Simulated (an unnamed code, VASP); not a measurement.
## ReOs2 (Os-Re-Os stack, (111) layers): VASP beside the unnamed code

Wanted: the spread between two codes on one cell, functional and k mesh. The cell is taken from a series of runs on this material, whose earlier steps may have relaxed, scaled, displaced or heated it; both programs get it as it stands.

Method: plane waves, with VASP 6.6.1 beside it; PBE, in the unnamed code.

**1. Starting point**

The cell holds 3 atoms: 2 Os and 1 Re. Cell: a = 2.703 Å, b = 2.703 Å, c = 32.781 Å, α = 90.0°, β = 90.0°, γ = 120.0°. It derives from ReOs2. Vacuum lies along c.

Structure file:

```xyz
3
Lattice="2.7031 0.0000 0.0000 -1.3515 2.3409 0.0000 0.0000 0.0000 32.7809" Properties=species:S:1:pos:R:3
Os    2.7031    0.0000    5.5723
Os    1.3515    0.7803    9.9181
Re    0.0000    1.5606    7.7452
```

**2. VASP: zone-centre phonons, PBE**

Second derivatives magnify differences that forces hide, and they need a tight electronic threshold.

Lines of VASP's logs that name or quote its potential files are left out.

INCAR reads:

```
SYSTEM = ReOs2
PREC = Accurate
ENCUT = 600
EDIFF = 1E-08
NELM = 120
ISMEAR = 1
SIGMA = 0.2
LREAL = .FALSE.
ALGO = Normal
GGA = PE
NBANDS = 17
LASPH = .TRUE.
LORBIT = 11
LWAVE = .FALSE.
LCHARG = .FALSE.
ISIF = 2
IBRION = 8
GGA_COMPAT = .FALSE.
NELMDL = -8
```

POSCAR reads:

```
ReOs2
1.0
    2.7030567495     -0.0000028376      0.0000000000
   -1.3515259173      2.3409172317      0.0000000000
    0.0000000000      0.0000000000     32.7808944788
Os Re
2 1
Direct
    1.0000000000      0.0000000000      0.1699866576
    0.6666666666      0.3333333334      0.3025584101
    0.3333333333      0.6666666667      0.2362725338
```

KPOINTS reads:

```
Automatic mesh
0
Gamma
9 9 1
0 0 0
```

Potentials, in the order of the species: Os and Re (PBE family, release 64).

Command:

```
$ mpirun -np 1 vasp_std
```

Numbers of over 12 decimals in the logs are rounded to 6 here.

The log of the run:

```text
[banner, memory and clock lines left out]
running    1 mpi-ranks, on    1 nodes
 distrk:  each k-point on    1 cores,    1 groups
 distr:  one band on    1 cores,    1 groups

 POSCAR found type information on POSCAR OsRe
 POSCAR found :  2 types and       3 ions
 LDA part: xc-table for (Slater+PW92), standard interpolation
 POSCAR, INCAR and KPOINTS ok, starting setup
 FFT: planning ... GRIDC
 FFT: planning ... GRID_SOFT
 FFT: planning ... GRID
 WAVECAR not read
 entering main loop
       N       E                     dE             d eps       ncg     rms          rms(c)
DAV:   1     0.135955001146E+03    0.13596E+03   -0.90935E+03   612   0.116E+03
DAV:   2    -0.224567172138E+02   -0.15841E+03   -0.14734E+03   703   0.323E+02
DAV:   3    -0.342031431167E+02   -0.11746E+02   -0.11032E+02   703   0.862E+01
DAV:   4    -0.348863638385E+02   -0.68322E+00   -0.64004E+00   664   0.161E+01
DAV:   5    -0.349837876438E+02   -0.97424E-01   -0.96196E-01   688   0.444E+00
DAV:   6    -0.349870935355E+02   -0.33059E-02   -0.32751E-02   672   0.890E-01
DAV:   7    -0.349871958128E+02   -0.10228E-03   -0.10059E-03   712   0.144E-01
DAV:   8    -0.349871982825E+02   -0.24697E-05   -0.24558E-05   592   0.184E-02    0.381E+01
DAV:   9    -0.336558993880E+02    0.13313E+01   -0.50305E+00   728   0.202E+01    0.181E+01
DAV:  10    -0.374083861911E+02   -0.37525E+01   -0.34872E+01   776   0.109E+02    0.153E+01
DAV:  11    -0.328688942542E+02    0.45395E+01   -0.19538E+01   792   0.837E+01    0.135E+00
DAV:  12    -0.329068512601E+02   -0.37957E-01   -0.54111E-01   643   0.589E+00    0.997E-01
DAV:  13    -0.329044717974E+02    0.23795E-02   -0.12755E-02   704   0.163E+00    0.107E+00
DAV:  14    -0.329052897118E+02   -0.81791E-03   -0.33614E-02   767   0.337E+00    0.903E-01
[...]
DAV:  25    -0.328943916124E+02   -0.21838E-05   -0.54896E-08   456   0.189E-03    0.254E-04
DAV:  26    -0.328943919751E+02   -0.36274E-06   -0.49068E-09   327   0.157E-03    0.672E-04
DAV:  27    -0.328943925791E+02   -0.60396E-06   -0.11893E-08   349   0.237E-03    0.473E-04
DAV:  28    -0.328943927336E+02   -0.15451E-06   -0.33727E-09   293   0.950E-04    0.822E-05
DAV:  29    -0.328943928140E+02   -0.80396E-07   -0.18526E-09   245   0.825E-04    0.396E-04
DAV:  30    -0.328943928344E+02   -0.20408E-07   -0.14880E-09   245   0.824E-04    0.135E-04
DAV:  31    -0.328943928657E+02   -0.31295E-07   -0.13755E-09   234   0.825E-04    0.302E-04
DAV:  32    -0.328943928753E+02   -0.96225E-08   -0.13801E-09   234   0.448E-04
   1 F= -.32894393E+02 E0= -.32894812E+02  d E =0.125864E-02
 Linear response reoptimize wavefunctions to high precision
DAV:   1    -0.328943928934E+02   -0.18075E-07   -0.14827E-09   328   0.678E-04
DAV:   2    -0.328943928933E+02    0.14188E-09   -0.10503E-09   263   0.300E-04
DAV:   3    -0.328943928934E+02   -0.89130E-10   -0.86260E-10   234   0.431E-04
 Linear response DOF=           4
 Linear response progress:
  Degree of freedom:   1/  4
       N       E                     dE             d eps       ncg     rms          rms(c)
RMM:   1    -0.186574258280E+00   -0.18657E+00   -0.69403E-02  2239   0.532E+00
RMM:   2    -0.189344422907E+00   -0.27702E-02   -0.49061E-03  2211   0.120E+00    0.135E-01
RMM:   3    -0.188396684621E+00    0.94774E-03   -0.12331E-03  2794   0.262E-01    0.815E-02
RMM:   4    -0.187423131523E+00    0.97355E-03   -0.93437E-04  2815   0.191E-01    0.138E-02
RMM:   5    -0.187468397492E+00   -0.45266E-04   -0.52002E-05  2932   0.413E-02    0.153E-02
RMM:   6    -0.187464955646E+00    0.34418E-05   -0.10647E-05  2699   0.216E-02    0.825E-03
RMM:   7    -0.187441868517E+00    0.23087E-04   -0.31767E-06  2808   0.115E-02    0.186E-03
RMM:   8    -0.187437868827E+00    0.39997E-05   -0.52156E-07  2561   0.678E-03    0.165E-03
RMM:   9    -0.187436009646E+00    0.18592E-05   -0.99905E-08  2672   0.343E-03    0.342E-04
RMM:  10    -0.187433191355E+00    0.28183E-05    0.71725E-09  3175   0.126E-03    0.176E-04
RMM:  11    -0.187432803019E+00    0.38834E-06    0.45860E-08  2863   0.628E-04    0.569E-05
RMM:  12    -0.187432600383E+00    0.20264E-06    0.10173E-08  3373   0.354E-04    0.157E-05
RMM:  13    -0.187432588285E+00    0.12098E-07   -0.21242E-08  3247   0.293E-04    0.775E-06
RMM:  14    -0.187432583671E+00    0.46136E-08    0.41598E-08  3235   0.282E-04    0.442E-06
 first order change of Fermi-energy   0.28690E-03
 force on displaced ion       1 direction 1 :  -3.957   0.001  -0.002
 Linear response progress:
  Degree of freedom:   2/  4
       N       E                     dE             d eps       ncg     rms          rms(c)
RMM:   1    -0.275952793182E+00   -0.27595E+00    0.99246E-03   554   0.142E+01
RMM:   2    -0.292321694261E+00   -0.16369E-01   -0.18974E-02   742   0.175E+00    0.337E-01
RMM:   3    -0.294121967539E+00   -0.18003E-02   -0.17067E-03   656   0.566E-01    0.407E-01
RMM:   4    -0.292409696874E+00    0.17123E-02   -0.62476E-04   656   0.337E-01    0.265E-01
RMM:   5    -0.294273942273E+00   -0.18642E-02   -0.16920E-03   763   0.489E-01    0.248E-01
RMM:   6    -0.292674521123E+00    0.15994E-02   -0.75233E-04   716   0.464E-01    0.322E-02
RMM:   7    -0.292676291836E+00   -0.17707E-05   -0.35394E-04   895   0.931E-02    0.276E-02
RMM:   8    -0.292568076288E+00    0.10822E-03   -0.23785E-05   664   0.839E-02    0.859E-03
RMM:   9    -0.292524955637E+00    0.43121E-04   -0.15782E-05   891   0.235E-02    0.365E-03
RMM:  10    -0.292521819716E+00    0.31359E-05   -0.16350E-06   851   0.846E-03    0.136E-03
RMM:  11    -0.292512331747E+00    0.94880E-05   -0.34369E-07   860   0.344E-03    0.709E-04
RMM:  12    -0.292509552642E+00    0.27791E-05   -0.70552E-08   722   0.307E-03    0.592E-04
RMM:  13    -0.292508958429E+00    0.59421E-06   -0.57368E-08   925   0.105E-03    0.966E-05
RMM:  14    -0.292509110155E+00   -0.15173E-06   -0.12689E-08   888   0.546E-04    0.489E-05
RMM:  15    -0.292509188893E+00   -0.78738E-07    0.20390E-08   850   0.403E-04    0.229E-05
RMM:  16    -0.292509178285E+00    0.10608E-07    0.78758E-09   890   0.380E-04    0.216E-05
RMM:  17    -0.292509437893E+00   -0.25961E-06    0.68737E-09   980   0.333E-04    0.190E-05
RMM:  18    -0.292509257582E+00    0.18031E-06    0.28972E-09   915   0.344E-04    0.136E-05
RMM:  19    -0.292509352790E+00   -0.95208E-07   -0.61085E-09   951   0.327E-04    0.843E-06
RMM:  20    -0.292509331912E+00    0.20878E-07    0.18489E-08   952   0.323E-04    0.329E-06
RMM:  21    -0.292509339004E+00   -0.70916E-08   -0.43030E-08  1105   0.311E-04    0.162E-06
 first order change of Fermi-energy  -0.17562E+00
 force on displaced ion       1 direction 3 :   0.000   0.000 -12.350
 Linear response progress:
  Degree of freedom:   3/  4
       N       E                     dE             d eps       ncg     rms          rms(c)
RMM:   1    -0.759229029349E-01   -0.75923E-01   -0.78030E+00   865   0.165E+02
RMM:   2    -0.141960376783E+00   -0.66037E-01   -0.74209E-02  1863   0.251E+00    0.137E-01
RMM:   3    -0.141508189156E+00    0.45219E-03   -0.20968E-03  1924   0.357E-01    0.874E-02
RMM:   4    -0.140820936953E+00    0.68725E-03   -0.12672E-03  1891   0.302E-01    0.210E-02
RMM:   5    -0.140846411058E+00   -0.25474E-04   -0.10057E-04  2039   0.615E-02    0.125E-02
RMM:   6    -0.140843020345E+00    0.33907E-05   -0.17404E-05  1856   0.314E-02    0.673E-03
RMM:   7    -0.140840627227E+00    0.23931E-05   -0.31715E-06  1713   0.205E-02    0.257E-03
RMM:   8    -0.140839001549E+00    0.16257E-05   -0.14847E-06  2087   0.698E-03    0.570E-04
RMM:   9    -0.140838560873E+00    0.44068E-06   -0.94212E-07  2004   0.235E-03    0.319E-04
RMM:  10    -0.140837940354E+00    0.62052E-06   -0.26634E-07  2167   0.892E-04    0.838E-05
RMM:  11    -0.140837873599E+00    0.66754E-07    0.83099E-10  2043   0.429E-04    0.317E-05
RMM:  12    -0.140837923267E+00   -0.49668E-07   -0.20048E-07  2160   0.250E-04    0.880E-06
RMM:  13    -0.140837911140E+00    0.12127E-07    0.12736E-07  2198   0.200E-04    0.354E-06
RMM:  14    -0.140837905852E+00    0.52881E-08    0.11738E-07  2184   0.175E-04    0.239E-06
RMM:  15    -0.140837904283E+00    0.15691E-08    0.59193E-08  2217   0.183E-04    0.150E-06
 first order change of Fermi-energy   0.12641E-02
 force on displaced ion       3 direction 1 :  -6.698   0.000   0.000
 Linear response progress:
  Degree of freedom:   4/  4
       N       E                     dE             d eps       ncg     rms          rms(c)
RMM:   1    -0.158200744573E+00   -0.15820E+00   -0.71952E+00   429   0.162E+02
RMM:   2    -0.226744305339E+00   -0.68544E-01   -0.74542E-02   846   0.283E+00    0.274E-01
RMM:   3    -0.226544323015E+00    0.19998E-03   -0.51275E-03   924   0.462E-01    0.174E-01
RMM:   4    -0.231367059079E+00   -0.48227E-02   -0.21988E-03   907   0.480E-01    0.386E-01
RMM:   5    -0.226592151165E+00    0.47749E-02   -0.13298E-03   907   0.351E-01    0.440E-02
RMM:   6    -0.226657038505E+00   -0.64887E-04   -0.27644E-04   993   0.663E-02    0.238E-02
RMM:   7    -0.226644999213E+00    0.12039E-04   -0.26352E-05   931   0.479E-02    0.433E-03
RMM:   8    -0.226642175476E+00    0.28237E-05    0.77516E-06   845   0.161E-02    0.352E-03
RMM:   9    -0.226642152614E+00    0.22863E-07    0.14765E-06   896   0.752E-03    0.161E-03
RMM:  10    -0.226641891960E+00    0.26065E-06   -0.42872E-08   979   0.401E-03    0.542E-04
RMM:  11    -0.226641439736E+00    0.45222E-06    0.26444E-08  1029   0.115E-03    0.162E-04
RMM:  12    -0.226640863920E+00    0.57582E-06    0.13437E-07  1008   0.531E-04    0.545E-05
RMM:  13    -0.226640804863E+00    0.59057E-07    0.11914E-07   970   0.334E-04    0.458E-05
RMM:  14    -0.226640844769E+00   -0.39906E-07    0.28083E-07   959   0.349E-04    0.351E-05
RMM:  15    -0.226640891072E+00   -0.46303E-07    0.65267E-08  1026   0.359E-04    0.176E-05
RMM:  16    -0.226640879925E+00    0.11148E-07    0.15516E-08  1037   0.270E-04    0.106E-05
RMM:  17    -0.226640882616E+00   -0.26915E-08    0.59596E-08  1072   0.276E-04    0.637E-06
 first order change of Fermi-energy   0.17357E-02
 force on displaced ion       3 direction 3 :  -0.000   0.000 -18.311
 Linear response finished
```

Hardware: 1 MPI rank of Intel Xeon 6975P-C (Granite Rapids), shared host.

OUTCAR, selected parts (step 2):

```text
ion  position               nearest neighbor table
   1  0.000  0.000  0.170-   3 2.68   3 2.68   3 2.68
   2  0.667  0.333  0.303-   3 2.68   3 2.68   3 2.68
   3  0.333  0.667  0.236-   1 2.68   1 2.68   1 2.68   2 2.68   2 2.68   2 2.68

  LATTYP: Found a hexagonal cell.
 ALAT       =     2.7030567495
 C/A-ratio  =    12.1273423079

 Subroutine GETGRP returns: Found 12 space group operations
 (whereof  6 operations were pure point group operations)

The static configuration has the point symmetry C_3v.
 The point group associated with its full space group is D_3d.

 Found     12 irreducible k-points:

   k-points           NKPTS =     12   k-points in BZ     NKDIM =     12   number of bands    NBANDS=     17

   dimension x,y,z NGX =    24 NGY =   24 NGZ =  270
   dimension x,y,z NGXF=    48 NGYF=   48 NGZF=  540

   ENCUT  =  600.0 eV  44.10 Ry    6.64 a.u.   5.40  5.40 65.47*2*pi/ulx,y,z

   NELECT =      23.0000    total number of electrons

 k-points in reciprocal lattice and weights: Automatic mesh
   0.00000000  0.00000000  0.00000000       0.012
   0.11111111  0.00000000  0.00000000       0.074
   0.22222222 -0.00000000  0.00000000       0.074
   0.33333333  0.00000000  0.00000000       0.074
   0.44444444 -0.00000000  0.00000000       0.074
   0.11111111  0.11111111  0.00000000       0.074
   0.22222222  0.11111111  0.00000000       0.148
   0.33333333  0.11111111  0.00000000       0.148
   0.44444444  0.11111111  0.00000000       0.074
   0.22222222  0.22222222  0.00000000       0.074
   0.33333333  0.22222222  0.00000000       0.148
   0.33333333  0.33333333  0.00000000       0.025

 average (electrostatic) potential at core
       1 -54.4384       2 -54.4384       3 -49.8548

  Total       -0.2464437     -0.2464437      0.1315501     -0.0000000     -0.0000000      0.0000000
  in kB       -1.9035600     -1.9035600      1.0161081     -0.0000000     -0.0000000      0.0000000
  external PRESSURE =      -0.9303373 kB  Pullay stress =       0.0000000 kB

  energy-cutoff  :      600.00
  volume of cell :      207.43
      direct lattice vectors                 reciprocal lattice vectors
     2.703056749 -0.000002838  0.000000000     0.369951762  0.213591231  0.000000000
    -1.351525917  2.340917232  0.000000000     0.000000448  0.427183239  0.000000000
     0.000000000  0.000000000 32.780894479     0.000000000  0.000000000  0.030505574

 POSITION                                       TOTAL-FORCE (eV/Angst)
 -----------------------------------------------------------------------------------
      0.00000      0.00000      5.57231         0.000000     -0.000000     -0.033572
      1.35153      0.78030      9.91814         0.000000      0.000000      0.033572
      0.00000      1.56061      7.74522         0.000000      0.000000      0.000000
 -----------------------------------------------------------------------------------
    total drift:                                0.000000     -0.000000      0.000012

 Eigenvectors and eigenvalues of the dynamical matrix
 ----------------------------------------------------

   1 f  =    5.983039 THz    37.592542 2PiTHz  199.572696 cm-1    24.743850 meV
             X         Y         Z           dx          dy          dz
      0.000000  0.000000  5.572315    -0.000000   -0.000000   -0.405346
      1.351529  0.780304  9.918135    -0.000000   -0.000000   -0.405346
      0.000002  1.560611  7.745225    -0.000000    0.000000    0.819384

   2 f  =    4.469290 THz    28.081376 2PiTHz  149.079459 cm-1    18.483489 meV
             X         Y         Z           dx          dy          dz
      0.000000  0.000000  5.572315     0.000000    0.000000    0.707107
      1.351529  0.780304  9.918135    -0.000000    0.000000   -0.707107
      0.000002  1.560611  7.745225     0.000000   -0.000000    0.000000

   3 f  =    3.617840 THz    22.731560 2PiTHz  120.678155 cm-1    14.962178 meV
             X         Y         Z           dx          dy          dz
      0.000000  0.000000  5.572315     0.396891    0.081617   -0.000000
      1.351529  0.780304  9.918135     0.396891    0.081617    0.000000
      0.000002  1.560611  7.745225    -0.802735   -0.165076    0.000000

   4 f  =    3.617840 THz    22.731560 2PiTHz  120.678155 cm-1    14.962178 meV
             X         Y         Z           dx          dy          dz
      0.000000  0.000000  5.572315     0.081617   -0.396891    0.000000
      1.351529  0.780304  9.918135     0.081617   -0.396891   -0.000000
      0.000002  1.560611  7.745225    -0.165076    0.802735    0.000000

   5 f  =    2.423044 THz    15.224431 2PiTHz   80.824032 cm-1    10.020898 meV
             X         Y         Z           dx          dy          dz
      0.000000  0.000000  5.572315     0.692614    0.142428   -0.000000
      1.351529  0.780304  9.918135    -0.692614   -0.142428    0.000000
      0.000002  1.560611  7.745225    -0.000000   -0.000000    0.000000

   6 f  =    2.423044 THz    15.224431 2PiTHz   80.824032 cm-1    10.020898 meV
             X         Y         Z           dx          dy          dz
      0.000000  0.000000  5.572315     0.142428   -0.692614    0.000000
      1.351529  0.780304  9.918135    -0.142428    0.692614   -0.000000
      0.000002  1.560611  7.745225    -0.000000    0.000000    0.000000

   7 f/i=    0.000159 THz     0.000998 2PiTHz    0.005297 cm-1     0.000657 meV
             X         Y         Z           dx          dy          dz
      0.000000  0.000000  5.572315    -0.000000   -0.000000   -0.579392
      1.351529  0.780304  9.918135    -0.000000   -0.000000   -0.579392
      0.000002  1.560611  7.745225    -0.000000    0.000000   -0.573245

   8 f/i=    0.001033 THz     0.006489 2PiTHz    0.034448 cm-1     0.004271 meV
             X         Y         Z           dx          dy          dz
      0.000000  0.000000  5.572315    -0.138060   -0.562811   -0.000000
      1.351529  0.780304  9.918135    -0.138060   -0.562811    0.000000
      0.000002  1.560611  7.745225    -0.136520   -0.556533    0.000000

   9 f/i=    0.001033 THz     0.006489 2PiTHz    0.034448 cm-1     0.004271 meV
             X         Y         Z           dx          dy          dz
      0.000000  0.000000  5.572315    -0.562811    0.138060    0.000000
      1.351529  0.780304  9.918135    -0.562811    0.138060   -0.000000
      0.000002  1.560611  7.745225    -0.556533    0.136520    0.000000

 ELASTIC MODULI CONTR FROM IONIC RELAXATION (kBar)
 Direction    XX          YY          ZZ          XY          YZ          ZX
 --------------------------------------------------------------------------------
 XX        -116.1551    -91.3933   -342.8106     -0.0000     62.5681      0.0002
 YY         -91.3933   -116.1551   -342.8106     -0.0000    -62.5681     -0.0002
 ZZ        -342.8106   -342.8106  -1132.4504     -0.0000      0.0000     -0.0000
 XY          -0.0000     -0.0000     -0.0000    -12.3809     -0.0002     53.5429
 YZ          62.5681    -62.5681      0.0000     -0.0002   -316.1936     -0.0000
 ZX           0.0002     -0.0002     -0.0000     53.5429     -0.0000   -231.5538
 --------------------------------------------------------------------------------
```

Energies printed during the response cycles are not total energies of the cell. The data set Re keeps the semicore shell frozen, which is cheaper and a little less accurate.

[end of part 1 of 2]

[Lines on the potential files, build, host, timing and source positions are cut from VASP's logs without a mark.]

[Logs are printed without paths, hosts, clocks, repeated set-up lines and the standing remarks that a program may print on its own settings, such as how far it seeks lower states.]

[Hosts, paths, dates, database ids (printed as entryN), source tags and the programs' standing remarks are cut or masked in the printed files.]

[VASP runs that did not converge can be left out without a line of their own.]
